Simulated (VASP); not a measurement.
# Rb2NaBiF6 in VASP: notebook

Rb2NaBiF6 is run at these levels: PBE; tasks: single point, molecular dynamics.

All numbers are computed with VASP 6.6.1; they aren't measurements. Logs are shortened: lines on timing, memory, paths and dates and some standing lists are left out, and cuts for length are marked.

## (1) The cell of the first run

The cell holds a disordered packing, 10 atoms: a = 6.912 Å, b = 5.989 Å, c = 5.164 Å, α = 76.38°, β = 89.76°, γ = 87.13°.

## (2) Single point, PBE

Contents of INCAR:

```
PREC     = Accurate       # precision mode
ENCUT    = 520            # plane-wave cutoff, eV
EDIFF    = 1E-6           # SCF threshold, eV
ISMEAR   = -1             # smearing method
SIGMA    = 0.1            # smearing width, eV
LREAL    = F              # projectors in reciprocal space
LASPH    = T              # aspherical terms in the spheres
NELM     = 100            # most SCF steps
ALGO     = Normal         # electronic algorithm
ISIF     = 2              # what is computed and relaxed
LWAVE    = F              # write WAVECAR
LCHARG   = F              # write CHGCAR
GGA      = PE             # functional
NBANDS   = 52             # bands
```

Contents of KPOINTS:

```
regular mesh
0
Gamma
  2 3 3
```

Contents of POSCAR:

```
Rb2NaBiF6
1.0
    6.8714860000     -0.3650950000     -0.6529390000
    0.6908350000      5.8945830000      0.8018670000
    0.5335260000      0.4776670000      5.1144110000
Bi Rb Na F
1 2 1 6
Direct
    0.0962028311      0.2674756522      0.3202225401
    0.3954083302      0.8472393230      0.1740189174
    0.8007999072      0.7864036688      0.6881098019
    0.2608876511      0.4998849359      0.7713460041
    0.6206083760      0.1718287818      0.3201435283
    0.9815386589      0.9914883841      0.0622761945
    0.7796570766      0.3836160239      0.1388590948
    0.1913839873      0.9217932534      0.6509796492
    0.5904175387      0.3138608143      0.7718763720
    0.1510367496      0.1478117882      0.8224032814
```

Potentials or basis: VASP PAW PBE potentials, release 64 (Bi_d, Rb_sv, Na_pv, F).

Command:

```sh
$ cat potpaw_PBE.64/Bi_d/POTCAR potpaw_PBE.64/Rb_sv/POTCAR potpaw_PBE.64/Na_pv/POTCAR potpaw_PBE.64/F/POTCAR > POTCAR
$ mpirun -np 1 vasp_std > vasp.out
```

OUTCAR:

```text
PREC = Accurate
   ENCUT = 520
   EDIFF = 1E-6
   ISMEAR = -1
   LREAL = F
   LASPH = T
   NELM = 100
   ISIF = 2
   GGA = PE

 ion  position               nearest neighbor table
   1  0.096  0.267  0.320-   7 2.39   8 2.42   6 2.51  10 2.55  10 2.85   4 3.09   4 3.22   2 3.40
                             3 3.75   2 4.05   3 4.37   3 4.42
   2  0.395  0.847  0.174-  10 2.75   5 2.79   8 2.95   6 2.97   8 2.98   1 3.40   9 3.40   4 3.43
                             4 3.44   7 3.78   3 3.81   3 3.81   4 4.04   1 4.05   3 4.87   3 4.90
   3  0.801  0.786  0.688-   6 2.85   8 2.85   5 2.86   7 2.94   9 3.18   6 3.43  10 3.50   4 3.52
                             9 3.53   1 3.75   2 3.81   2 3.81   4 4.16   1 4.37   1 4.42   2 4.87
   4  0.261  0.500  0.771-  10 2.23   1 3.09   1 3.22   2 3.43   2 3.44   3 3.52   2 4.04   3 4.16

   5  0.621  0.172  0.320-   7 1.81   2 2.79   3 2.86
   6  0.982  0.991  0.062-  10 1.83   1 2.51   3 2.85   2 2.97   3 3.43
   7  0.780  0.384  0.139-   5 1.81   1 2.39   3 2.94   2 3.78
   8  0.191  0.922  0.651-  10 1.79   1 2.42   3 2.85   2 2.95   2 2.98
   9  0.590  0.314  0.772-   3 3.18   2 3.40   3 3.53
  10  0.151  0.148  0.822-   8 1.79   6 1.83   4 2.23   1 2.55   2 2.75   1 2.85   3 3.50

  LATTYP: Found a triclinic cell.
 ALAT       =     5.9888523464
 B/A-ratio  =     0.8623191470
 C/A-ratio  =     1.1541588225
 COS(alpha) =     0.0042672501
 COS(beta)  =     0.0500395372
 COS(gamma) =     0.2355550476

  Lattice vectors:

 A1 = (   0.6908350000,   5.8945830000,   0.8018670000)
 A2 = (   0.5335260000,   0.4776670000,   5.1144110000)
 A3 = (   6.8714860000,  -0.3650950000,  -0.6529390000)

Analysis of symmetry for initial positions (statically):
=====================================================================
 Subroutine PRICEL returns:
 Original cell was already a primitive cell.

 Routine SETGRP: Setting up the symmetry group for a
 triclinic supercell.

 Subroutine GETGRP returns: Found  1 space group operations
 (whereof  1 operations were pure point group operations)
 out of a pool of  2 trial point group operations.

The static configuration has the point symmetry C_1 .

Analysis of symmetry for dynamics (positions and initial velocities):
=====================================================================
 Subroutine PRICEL returns:
 Original cell was already a primitive cell.

 Routine SETGRP: Setting up the symmetry group for a
 triclinic supercell.

 Subroutine GETGRP returns: Found  1 space group operations
 (whereof  1 operations were pure point group operations)
 out of a pool of  2 trial point group operations.

The dynamic configuration has the point symmetry C_1 .

 Subroutine INISYM returns: Found  1 space group operations
 (whereof  1 operations are pure point group operations),
 and found     1 'primitive' translations

----------------------------------------------------------------------------------------

                                     Primitive cell

  volume of cell :     207.4967

  direct lattice vectors                    reciprocal lattice vectors
     6.871486000 -0.365095000 -0.652939000     0.143444684 -0.014966010 -0.013566117
     0.690835000  5.894583000  0.801867000     0.007495824  0.171048350 -0.016757231
     0.533526000  0.477667000  5.114411000     0.017137843 -0.028728610  0.196421293

  length of vectors
     6.912086772  5.988852346  5.164302047     0.144859927  0.172030608  0.199249500

  position of ions in fractional coordinates (direct lattice)
     0.096202831  0.267475652  0.320222540
     0.395408330  0.847239323  0.174018917
     0.800799907  0.786403669  0.688109802
     0.260887651  0.499884936  0.771346004
     0.620608376  0.171828782  0.320143528
     0.981538659  0.991488384  0.062276195
     0.779657077  0.383616024  0.138859095
     0.191383987  0.921793253  0.650979649
     0.590417539  0.313860814  0.771876372
     0.151036750  0.147811788  0.822403281

  ion indices of the primitive-cell ions
   primitive index   ion index
                 1           1
                 2           2
                 3           3
                 4           4
                 5           5
                 6           6
                 7           7
                 8           8
                 9           9
                10          10

----------------------------------------------------------------------------------------

 KPOINTS: regular mesh

Automatic generation of k-mesh.
 Grid dimensions read from file:
 generate k-points for:    2    3    3

 Generating k-lattice:

  Cartesian coordinates                     Fractional coordinates (reciprocal lattice)
     0.071722342 -0.007483005 -0.006783059     0.500000000 -0.000000000  0.000000000
     0.002498608  0.057016117 -0.005585744     0.000000000  0.333333333 -0.000000000
     0.005712614 -0.009576203  0.065473764     0.000000000  0.000000000  0.333333333

  Length of vectors
     0.072429963  0.057343536  0.066416500

  Shift w.r.t. Gamma in fractional coordinates (k-lattice)
     0.000000000  0.000000000  0.000000000

 Subroutine IBZKPT returns following result:
 ===========================================

 Found     10 irreducible k-points:

 Following reciprocal coordinates:
            Coordinates               Weight
  0.000000  0.000000  0.000000      1.000000
  0.500000 -0.000000 -0.000000      1.000000
 -0.000000  0.333333 -0.000000      2.000000
  0.500000  0.333333  0.000000      2.000000
 -0.000000  0.000000  0.333333      2.000000
  0.500000 -0.000000  0.333333      2.000000
 -0.000000  0.333333  0.333333      2.000000
  0.500000  0.333333  0.333333      2.000000
 -0.000000 -0.333333  0.333333      2.000000
  0.500000 -0.333333  0.333333      2.000000
   k-points           NKPTS =     10   k-points in BZ     NKDIM =     10   number of bands    NBANDS=     52
   number of dos      NEDOS =    301   number of ions     NIONS =     10
   total plane-waves  NPLWV = 103680
   dimension x,y,z NGX =    54 NGY =   48 NGZ =   40
   dimension x,y,z NGXF=   108 NGYF=   96 NGZF=   80
   ions per type =               1   2   1   6
   NGX,Y,Z   is equivalent  to a cutoff of  12.99, 13.32, 12.88 a.u.
   NGXF,Y,Z  is equivalent  to a cutoff of  25.98, 26.65, 25.75 a.u.
 SYSTEM =  unknown system
   PREC   = accura    normal or accurate (medium, high low for compatibility)
   ISTART =      0    job   : 0-new  1-cont  2-samecut
   ICHARG =      2    charge: 1-file 2-atom 10-const
   ISPIN  =      1    spin polarized calculation?
   LNONCOLLINEAR =      F non collinear calculations
   LSORBIT =      F    spin-orbit coupling
   LASPH  =      T    aspherical Exc in radial PAW
   ENCUT  =  520.0 eV  38.22 Ry    6.18 a.u.  12.85 11.14  9.60*2*pi/ulx,y,z
   NELM   =    100;   NELMIN=  2; NELMDL= -5     # of ELM steps
   EDIFF  = 0.1E-05   stopping-criterion for ELM
   LREAL  =      F    real-space projection
   EDIFFG = 0.1E-04   stopping-criterion for IOM
   NSW    =      0    number of steps for IOM
   IBRION =     -1    ionic relax: 0-MD 1-quasi-New 2-CG
   NFREE  =      0    steps in history (QN), initial steepest desc. (CG)
   ISIF   =      2    stress and relaxation
   ISYM   =      2    0-nonsym 1-usesym 2-fastsym
   POTIM  = 0.5000    time-step for ionic-motion
   TEBEG  =    0.0;   TEEND  =   0.0 temperature during run
   PSTRESS=    0.0 pullay stress
   NELECT =      82.0000    total number of electrons
   NUPDOWN=      -1.0000    fix difference up-down
   EMIN   =  10.00;   EMAX   =-10.00  energy-range for DOS
   EFERMI =   0.00;   METHOD = LEGACY
   ISMEAR =    -1;   SIGMA  =   0.10  broadening in eV -4-tet -1-fermi 0-gaus
   EFERMI_NEDOS =   21; number of points for ismear=-14 and -15
   IALGO  =     38    algorithm
   IMIX   =      4    mixing-type and parameters
     AMIX     =   0.40;   BMIX     =  1.00
     AMIX_MAG =   1.60;   BMIX_MAG =  1.00
  volume/ion in A,a.u.               =      20.75       140.03
  Fermi-wavevector in a.u.,A,eV,Ry     =   1.201367  2.270255 19.637056  1.443283
  Thomas-Fermi vector in A             =   2.337178
   LORBIT       =      0    0 simple, 1 ext, 2 COOP (PROOUT), +10 PAW based schemes
   GGA     = PE    functional components
   LHFCALC =     F    Hartree Fock is set to
   AEXX    =    0.0000 exact exchange contribution
   IVDW    =     0    specifies the selected vdW correction
   LEPSILON=     F    determine dielectric tensor
   LRPA    =     F    only Hartree local field effects (RPA)
 non-spin polarized calculation
  energy-cutoff  :      520.00
  volume of cell :      207.50
 maximum number of plane-waves:      5605
 NGX is ok and might be reduce to    54
   NGX = 25   NGY = 23   NGZ = 19

 number of electron      82.0000022 magnetization

 Free energy of the ion-electron system (eV)
  ---------------------------------------------------
  ext. energy  EPLUGINS =         0.00000000
  ---------------------------------------------------
  free energy    TOTEN  =       -30.62861309 eV

  energy without entropy =      -30.47090456  energy(sigma->0) =      -30.54975882

 E-fermi :   0.7952     XC(G=0):  -8.1845

 val. band max:        0.6864653595   @ k =   0.5000   0.3333   0.3333
 cond. band min:       0.9463026640   @ k =   0.5000   0.3333   0.0000
 fundamental gap:      0.2598373046
 Fermi energy:         0.7951678774

 k-point     1 :       0.0000    0.0000    0.0000
  band No.  band energies     occupation
      1     -25.9059      2.00000
      2     -25.2374      2.00000
      3     -23.4859      2.00000
      4     -23.4579      2.00000
      5     -23.4067      2.00000
      6     -23.3699      2.00000
[... 44 lines left out ...]
     51       7.3372      0.00000
     52       8.6966      0.00000
[... 493 lines left out ...]
     51       7.8611      0.00000
     52       8.2112      0.00000

------------------------ aborting loop because EDIFF is reached ----------------------------------------

  FORCE on cell =-STRESS in cart. coord.  units (eV):
  Direction    XX          YY          ZZ          XY          YZ          ZX
  --------------------------------------------------------------------------------------
  -------------------------------------------------------------------------------------
  Total        0.3534392      5.1724822     10.3307506      6.4783173      1.6962370    -10.0940016
  in kB        2.7290669     39.9391162     79.7684805     50.0220696     13.0974265    -77.9404326
  external PRESSURE =      40.8122212 kB  Pullay stress =       0.0000000 kB

 VOLUME and BASIS-vectors are now :
 -----------------------------------------------------------------------------
  energy-cutoff  :      520.00
  volume of cell :      207.50
      direct lattice vectors                 reciprocal lattice vectors
     6.871486000 -0.365095000 -0.652939000     0.143444684 -0.014966010 -0.013566117
     0.690835000  5.894583000  0.801867000     0.007495824  0.171048350 -0.016757231
     0.533526000  0.477667000  5.114411000     0.017137843 -0.028728610  0.196421293

 POSITION                                       TOTAL-FORCE (eV/Angst)
 -----------------------------------------------------------------------------------
      1.01669      1.69449      1.78942        -2.743914     -1.612116     -0.607585
      3.39519      4.93288      1.31120         0.705326      0.268807     -0.434658
      6.41308      4.67184      3.62699        -0.287455      0.237785      0.122620
      2.54956      3.21981      4.17548         1.070151     -0.206009     -0.251781
      4.55401      0.93920      1.36991        -3.056870     -2.736853      1.760059
      7.46281      5.51580      0.47266        -2.255556     -2.181419      4.987113
      5.69650      2.04294      0.50872         4.570114      2.412574     -0.764624
      2.29921      5.67467      3.94357         0.017102     -5.526856     -4.390042
      4.68569      2.00322      3.81386        -1.034809      0.942467     -0.200448
      1.57873      1.20898      4.22602         3.015911      8.401618     -0.220654
 -----------------------------------------------------------------------------------
    total drift:                                0.000473      0.001595      0.001098

  FREE ENERGIE OF THE ION-ELECTRON SYSTEM (eV)
  ---------------------------------------------------
  free  energy   TOTEN  =       -30.6286130855 eV

  energy  without entropy=      -30.4709045607  energy(sigma->0) =      -30.54975882
```

It took 1.8 min on 1 thread of Intel Xeon 6975P-C (Granite Rapids), shared host; peak memory 0.36 GiB.

Results:

```yaml
Free_energy: -30.6286 eV
Pressure: 4.1 GPa
Largest_force: 8.929 eV/Å
Band_gap_on_the_k_mesh: 0.26 eV (least direct gap 0.33 eV)
```

Forces in eV/Å, atoms in the order of the input:
```
Bi  -2.744 -1.612 -0.608
Rb   0.705  0.269 -0.435
Rb  -0.287  0.238  0.123
Na   1.070 -0.206 -0.252
F   -3.057 -2.737  1.760
F   -2.256 -2.181  4.987
F    4.570  2.413 -0.765
F    0.017 -5.527 -4.390
F   -1.035  0.942 -0.200
F    3.016  8.402 -0.221
```

Caveat: the k points lie up to 0.46 Å⁻¹ apart; spin-orbit coupling is left out, which moves the levels of the heavy elements.

(Continued in part 2 of 3.)
